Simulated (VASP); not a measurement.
# BPd3 (a cell with a defect) in VASP: a series of runs

The runs below take BPd3 (a cell with a defect) through single point, with PBE.

Program: VASP 6.6.1. These are calculated values, not measurements. Logs are shortened: lines on timing, memory, paths and dates and some standing lists are left out, and cuts for length are marked.

### 1 Starting point

The cell holds a defect, 4 atoms: a = 4.229 Å, b = 4.093 Å, c = 4.176 Å, α = 89.34°, β = 90.51°, γ = 89.26°.

The cell was built by a generator and needn't be a form met in nature.

### 2 Single point, PBE

INCAR reads:

```
SYSTEM = BPd3
PREC     = Accurate       ! precision mode
ENCUT    = 520            ! plane-wave cutoff, eV
EDIFF    = 1E-6           ! SCF threshold, eV
ISMEAR   = 1              ! smearing method
SIGMA    = 0.15           ! smearing width, eV
LREAL    = .FALSE.        ! projectors in reciprocal space
LASPH    = .TRUE.         ! aspherical terms in the spheres
NELM     = 100            ! most SCF steps
ALGO     = Normal         ! electronic algorithm
ISIF     = 2              ! what is computed and relaxed
LWAVE    = .FALSE.        ! write WAVECAR
LCHARG   = .FALSE.        ! write CHGCAR
GGA      = PE             ! functional
NBANDS   = 24             ! bands
```

KPOINTS reads:

```
Automatic mesh
0
G
  4 4 4
  0 0 0
```

POSCAR reads:

```
BPd3
1.0
    4.2290130000      0.0268490000     -0.0187450000
    0.0268490000      4.0925930000      0.0237660000
   -0.0187450000      0.0237660000      4.1763010000
Pd B
3 1
Direct
    0.0205163500      0.4751685013      0.5421557796
    0.5166342790      0.9940948076      0.4966942403
    0.5134907963      0.5214650900      0.9710893074
    0.5379178133      0.4941562611      0.5174193986
```

Potentials or basis: VASP PAW PBE potentials, release 64 (Pd, B).

Launch:

```sh
$ cat potpaw_PBE.64/Pd/POTCAR potpaw_PBE.64/B/POTCAR > POTCAR
$ mpirun -np 1 vasp_std > vasp.out
```

OUTCAR:

```text
SYSTEM = BPd3
   PREC = Accurate
   ENCUT = 520
   EDIFF = 1E-6
   ISMEAR = 1
   LREAL = .FALSE.
   LASPH = .TRUE.
   NELM = 100
   ISIF = 2
   GGA = PE

 ion  position               nearest neighbor table
   1  0.021  0.475  0.542-   4 2.04   4 2.19   3 2.75   3 2.81   2 2.87   2 2.93   2 2.99   2 3.01
                             3 3.19   3 3.20
   2  0.517  0.994  0.497-   4 2.05   4 2.05   3 2.75   1 2.87   1 2.93   3 2.94   3 2.95   1 2.99
                             1 3.01   3 3.06
   3  0.513  0.521  0.971-   4 1.90   4 2.28   1 2.75   2 2.75   1 2.81   2 2.94   2 2.95   2 3.06
                             1 3.19   1 3.20
   4  0.538  0.494  0.517-   3 1.90   1 2.04   2 2.05   2 2.05   1 2.19   3 2.28

  LATTYP: Found a triclinic cell.
 ALAT       =     4.0927500724
 B/A-ratio  =     1.4471985439
 C/A-ratio  =     1.0204411740
 COS(alpha) =     0.0015804575
 COS(beta)  =     0.0114675710
 COS(gamma) =     0.7001885413

  Lattice vectors:

 A1 = (  -0.0268490000,  -4.0925930000,  -0.0237660000)
 A2 = (  -4.2558620000,  -4.1194420000,  -0.0050210000)
 A3 = (   0.0187450000,  -0.0237660000,  -4.1763010000)

Analysis of symmetry for initial positions (statically):
=====================================================================
 Subroutine PRICEL returns:
 Original cell was already a primitive cell.

 Routine SETGRP: Setting up the symmetry group for a
 triclinic supercell.

 Subroutine GETGRP returns: Found  1 space group operations
 (whereof  1 operations were pure point group operations)
 out of a pool of  2 trial point group operations.

The static configuration has the point symmetry C_1 .

Analysis of symmetry for dynamics (positions and initial velocities):
=====================================================================
 Subroutine PRICEL returns:
 Original cell was already a primitive cell.

 Routine SETGRP: Setting up the symmetry group for a
 triclinic supercell.

 Subroutine GETGRP returns: Found  1 space group operations
 (whereof  1 operations were pure point group operations)
 out of a pool of  2 trial point group operations.

The dynamic configuration has the point symmetry C_1 .

 Subroutine INISYM returns: Found  1 space group operations
 (whereof  1 operations are pure point group operations),
 and found     1 'primitive' translations

----------------------------------------------------------------------------------------

                                     Primitive cell

  volume of cell :      72.2750

  direct lattice vectors                    reciprocal lattice vectors
     4.229013000  0.026849000 -0.018745000     0.236476427 -0.001557592  0.001070270
     0.026849000  4.092593000  0.023766000    -0.001557592  0.244362201 -0.001397579
    -0.018745000  0.023766000  4.176301000     0.001070270 -0.001397579  0.239459100

  length of vectors
     4.229139770  4.092750072  4.176410689     0.236483978  0.244371162  0.239465570

  position of ions in fractional coordinates (direct lattice)
     0.020516350  0.475168501  0.542155780
     0.516634279  0.994094808  0.496694240
     0.513490796  0.521465090  0.971089307
     0.537917813  0.494156261  0.517419399

  ion indices of the primitive-cell ions
   primitive index   ion index
                 1           1
                 2           2
                 3           3
                 4           4

----------------------------------------------------------------------------------------

 KPOINTS: Automatic mesh

Automatic generation of k-mesh.
 Grid dimensions read from file:
 generate k-points for:    4    4    4

 Generating k-lattice:

  Cartesian coordinates                     Fractional coordinates (reciprocal lattice)
     0.059119107 -0.000389398  0.000267567     0.250000000 -0.000000000  0.000000000
    -0.000389398  0.061090550 -0.000349395    -0.000000000  0.250000000 -0.000000000
     0.000267567 -0.000349395  0.059864775     0.000000000 -0.000000000  0.250000000

  Length of vectors
     0.059120995  0.061092790  0.059866392

  Shift w.r.t. Gamma in fractional coordinates (k-lattice)
     0.000000000  0.000000000  0.000000000

 Subroutine IBZKPT returns following result:
 ===========================================

 Found     36 irreducible k-points:

 Following reciprocal coordinates:
            Coordinates               Weight
  0.000000  0.000000  0.000000      1.000000
  0.250000 -0.000000  0.000000      2.000000
  0.500000 -0.000000  0.000000      1.000000
 -0.000000  0.250000  0.000000      2.000000
  0.250000  0.250000  0.000000      2.000000
  0.500000  0.250000  0.000000      2.000000
[... 16 lines left out ...]
  0.000000 -0.250000  0.250000      2.000000
  0.250000 -0.250000  0.250000      2.000000
 [... further k-points ...]
   k-points           NKPTS =     36   k-points in BZ     NKDIM =     36   number of bands    NBANDS=     24
   number of dos      NEDOS =    301   number of ions     NIONS =      4
   total plane-waves  NPLWV =  30720
   dimension x,y,z NGX =    32 NGY =   30 NGZ =   32
   dimension x,y,z NGXF=    64 NGYF=   60 NGZF=   64
   ions per type =               3   1
   NGX,Y,Z   is equivalent  to a cutoff of  12.58, 12.19, 12.74 a.u.
   NGXF,Y,Z  is equivalent  to a cutoff of  25.16, 24.37, 25.48 a.u.
 SYSTEM =  BPd3
   PREC   = accura    normal or accurate (medium, high low for compatibility)
   ISTART =      0    job   : 0-new  1-cont  2-samecut
   ICHARG =      2    charge: 1-file 2-atom 10-const
   ISPIN  =      1    spin polarized calculation?
   LNONCOLLINEAR =      F non collinear calculations
   LSORBIT =      F    spin-orbit coupling
   LASPH  =      T    aspherical Exc in radial PAW
   ENCUT  =  520.0 eV  38.22 Ry    6.18 a.u.   7.86  7.61  7.77*2*pi/ulx,y,z
   NELM   =    100;   NELMIN=  2; NELMDL= -5     # of ELM steps
   EDIFF  = 0.1E-05   stopping-criterion for ELM
   LREAL  =      F    real-space projection
   EDIFFG = 0.1E-04   stopping-criterion for IOM
   NSW    =      0    number of steps for IOM
   IBRION =     -1    ionic relax: 0-MD 1-quasi-New 2-CG
   NFREE  =      0    steps in history (QN), initial steepest desc. (CG)
   ISIF   =      2    stress and relaxation
   ISYM   =      2    0-nonsym 1-usesym 2-fastsym
   POTIM  = 0.5000    time-step for ionic-motion
   TEBEG  =    0.0;   TEEND  =   0.0 temperature during run
   PSTRESS=    0.0 pullay stress
   NELECT =      33.0000    total number of electrons
   NUPDOWN=      -1.0000    fix difference up-down
   EMIN   =  10.00;   EMAX   =-10.00  energy-range for DOS
   EFERMI =   0.00;   METHOD = LEGACY
   ISMEAR =     1;   SIGMA  =   0.15  broadening in eV -4-tet -1-fermi 0-gaus
   EFERMI_NEDOS =   21; number of points for ismear=-14 and -15
   IALGO  =     38    algorithm
   IMIX   =      4    mixing-type and parameters
     AMIX     =   0.40;   BMIX     =  1.00
     AMIX_MAG =   1.60;   BMIX_MAG =  1.00
  volume/ion in A,a.u.               =      18.07       121.93
  Fermi-wavevector in a.u.,A,eV,Ry     =   1.260618  2.382222 21.621796  1.589157
  Thomas-Fermi vector in A             =   2.394118
   LORBIT       =      0    0 simple, 1 ext, 2 COOP (PROOUT), +10 PAW based schemes
   GGA     = PE    functional components
   LHFCALC =     F    Hartree Fock is set to
   AEXX    =    0.0000 exact exchange contribution
   IVDW    =     0    specifies the selected vdW correction
   LEPSILON=     F    determine dielectric tensor
   LRPA    =     F    only Hartree local field effects (RPA)
 non-spin polarized calculation
 Methfessel and Paxton  Order N= 1 SIGMA  =   0.15
  energy-cutoff  :      520.00
  volume of cell :       72.28
 maximum number of plane-waves:      1968
   NGX = 15   NGY = 15   NGZ = 15

 number of electron      33.0000000 magnetization

 Free energy of the ion-electron system (eV)
  ---------------------------------------------------
  ext. energy  EPLUGINS =         0.00000000
  ---------------------------------------------------
  free energy    TOTEN  =       -21.42179910 eV

  energy without entropy =      -21.41325277  energy(sigma->0) =      -21.41895032

 E-fermi :   4.8664     XC(G=0): -10.6519

 val. band max:        4.8243200606   @ k =   0.2500  -0.2500   0.2500
 cond. band min:       4.8710781436   @ k =   0.2500   0.2500   0.5000
 fundamental gap:      0.0467580830
 Fermi energy:         4.8664256425

 k-point     1 :       0.0000    0.0000    0.0000
  band No.  band energies     occupation
      1      -4.9499      2.00000
      2       0.7772      2.00000
      3       0.9181      2.00000
      4       1.0623      2.00000
      5       1.1310      2.00000
      6       1.9789      2.00000
[... 16 lines left out ...]
     23      13.4359      0.00000
     24      13.6281      0.00000

 k-point     2 :       0.2500   -0.0000    0.0000
  band No.  band energies     occupation
      1      -4.5841      2.00000
      2       0.6722      2.00000
      3       0.8433      2.00000
      4       1.2971      2.00000
      5       1.4064      2.00000
      6       1.5831      2.00000
[... 16 lines left out ...]
     23      13.8425      0.00000
     24      13.9921      0.00000

 k-point     3 :       0.5000   -0.0000    0.0000
  band No.  band energies     occupation
      1      -4.0911      2.00000
      2      -0.1821      2.00000
      3       0.6600      2.00000
      4       1.4961      2.00000
      5       1.7504      2.00000
      6       1.9762      2.00000
[... 16 lines left out ...]
     23      13.6763      0.00000
     24      14.3908      0.00000
[... 514 lines left out ...]
 k-point    23 :       0.0000   -0.2500    0.2500
  band No.  band energies     occupation
      1      -4.1249      2.00000
      2       0.3219      2.00000
      3       0.6859      2.00000
      4       0.9036      2.00000
      5       1.5054      2.00000
      6       1.9603      2.00000
[... 16 lines left out ...]
     23      13.8672      0.00000
     24      14.2379      0.00000

 k-point    24 :       0.2500   -0.2500    0.2500
  band No.  band energies     occupation
      1      -3.7410      2.00000
      2      -0.0312      2.00000
      3       0.1283      2.00000
      4       0.6558      2.00000
      5       1.9401      2.00000
      6       2.0474      2.00000
[... 16 lines left out ...]
     23      14.3312      0.00000
     24      14.4584      0.00000

 [... further k-points ...]

------------------------ aborting loop because EDIFF is reached ----------------------------------------

  FORCE on cell =-STRESS in cart. coord.  units (eV):
  Direction    XX          YY          ZZ          XY          YZ          ZX
  --------------------------------------------------------------------------------------
  -------------------------------------------------------------------------------------
  Total       -1.7623986      0.3547619      0.9779931     -0.1562913     -0.0076561      0.0056671
  in kB      -39.0684856      7.8642881     21.6799484     -3.4646340     -0.1697190      0.1256277
  external PRESSURE =      -3.1747497 kB  Pullay stress =       0.0000000 kB

 VOLUME and BASIS-vectors are now :
 -----------------------------------------------------------------------------
  energy-cutoff  :      520.00
  volume of cell :       72.28
      direct lattice vectors                 reciprocal lattice vectors
     4.229013000  0.026849000 -0.018745000     0.236476427 -0.001557592  0.001070270
     0.026849000  4.092593000  0.023766000    -0.001557592  0.244362201 -0.001397579
    -0.018745000  0.023766000  4.176301000     0.001070270 -0.001397579  0.239459100

 POSITION                                       TOTAL-FORCE (eV/Angst)
 -----------------------------------------------------------------------------------
      0.08936      1.95811      2.27511         0.296520     -0.061546     -0.399125
      2.20223      4.09410      2.08829        -0.109674      0.190914     -0.560205
      2.16736      2.17101      4.05833        -0.086729      0.036554      2.667918
      2.27843      2.04912      2.16256        -0.100117     -0.165922     -1.708589
 -----------------------------------------------------------------------------------
    total drift:                                0.000035      0.000060     -0.000173

  FREE ENERGIE OF THE ION-ELECTRON SYSTEM (eV)
  ---------------------------------------------------
  free  energy   TOTEN  =       -21.4217991009 eV

  energy  without entropy=      -21.4132527677  energy(sigma->0) =      -21.41895032
```

Run time: 37 s. Hardware: 1 thread of Intel Xeon Platinum 8259CL at 2.50GHz (Skylake/Cascade Lake), shared host; peak memory 0.2 GiB.

What came out:

```
Free energy            : -21.4218 eV
Pressure               : -0.3 GPa
Largest force          : 2.670 eV/Å
Band gap on the k mesh : none (metal or under the smearing width)
```

Forces on the atoms (eV/Å):
```
Pd   0.297 -0.062 -0.399
Pd  -0.110  0.191 -0.560
Pd  -0.087  0.037  2.668
B   -0.100 -0.166 -1.709
```

Caveat: the k mesh is coarse (spacing up to 0.38 Å⁻¹), so the values aren't converged.

### 3 Single point, PBE

INCAR reads:

```
ALGO = Fast ; EDIFF = 1E-6
ENCUT = 520 ; GGA = PE
ISIF = 2 ; ISMEAR = 1
LASPH = T ; LCHARG = F
LREAL = F ; LWAVE = F
NBANDS = 24 ; NELM = 100
PREC = Accurate ; SIGMA = 0.15
```

KPOINTS reads:

```
k-points
0
Gamma
  4 4 4
```

POSCAR reads:

```
BPd3
1.0
    4.2290130000      0.0268490000     -0.0187450000
    0.0268490000      4.0925930000      0.0237660000
   -0.0187450000      0.0237660000      4.1763010000
Pd B
3 1
Direct
    0.0199560327      0.4740071314      0.5437150776
    0.5182195865      0.9954347579      0.4921737020
    0.5116865739      0.5217324447      0.9745087989
    0.5455887052      0.4897674108      0.5129096892
```

Potentials or basis: VASP PAW PBE potentials, release 64 (Pd, B).

Launch:

```sh
$ cat potpaw_PBE.64/Pd/POTCAR potpaw_PBE.64/B/POTCAR > POTCAR
$ mpirun -np 1 vasp_std > vasp.out
```

It took 39 s on 1 thread of Intel Xeon Platinum 8259CL at 2.50GHz (Skylake/Cascade Lake), shared host; peak memory 0.2 GiB.

It converged, with:

```
Free energy            : -21.4866 eV
Pressure               : -1.0 GPa
Largest force          : 2.116 eV/Å
Band gap on the k mesh : none (metal or under the smearing width)
```

Forces on the atoms (eV/Å):
```
Pd   0.549 -0.035 -0.345
Pd  -0.163 -0.086 -0.471
Pd  -0.124  0.083  2.110
B   -0.262  0.037 -1.295
```

Stress tensor (GPa, compression positive):
```
-3.49 -0.27  0.09
-0.27  0.36  0.21
 0.09  0.21  0.22
```

Levels at points of the mesh, in eV from the Fermi level:
| k point | band 14 | band 15 | band 16 | band 17 | band 18 | band 19 |
| --- | --- | --- | --- | --- | --- | --- |
| (0.00, 0.00, 0.00) | -0.49 | -0.39 | -0.30 | 0.19 | 0.30 | 0.48 |
| (0.50, 0.00, 0.00) | -1.14 | -0.87 | -0.80 | -0.35 | 2.10 | 2.26 |
| (0.00, 0.50, 0.00) | -1.22 | -1.08 | -0.83 | -0.45 | 2.54 | 2.55 |
| (0.50, 0.50, 0.00) | -1.08 | -0.98 | -0.80 | 1.34 | 1.53 | 2.47 |
| (0.00, 0.00, 0.50) | -1.15 | -1.10 | -0.76 | -0.34 | 2.24 | 2.31 |
| (0.50, 0.00, 0.50) | -1.38 | -0.95 | -0.77 | 1.16 | 1.35 | 2.47 |
| (0.00, 0.50, 0.50) | -1.14 | -0.84 | -0.78 | 1.33 | 1.55 | 2.50 |
| (0.50, 0.50, 0.50) | -0.48 | -0.36 | -0.29 | 2.67 | 2.70 | 2.83 |

Caveat: the k mesh is coarse (spacing up to 0.38 Å⁻¹), so the values aren't converged.
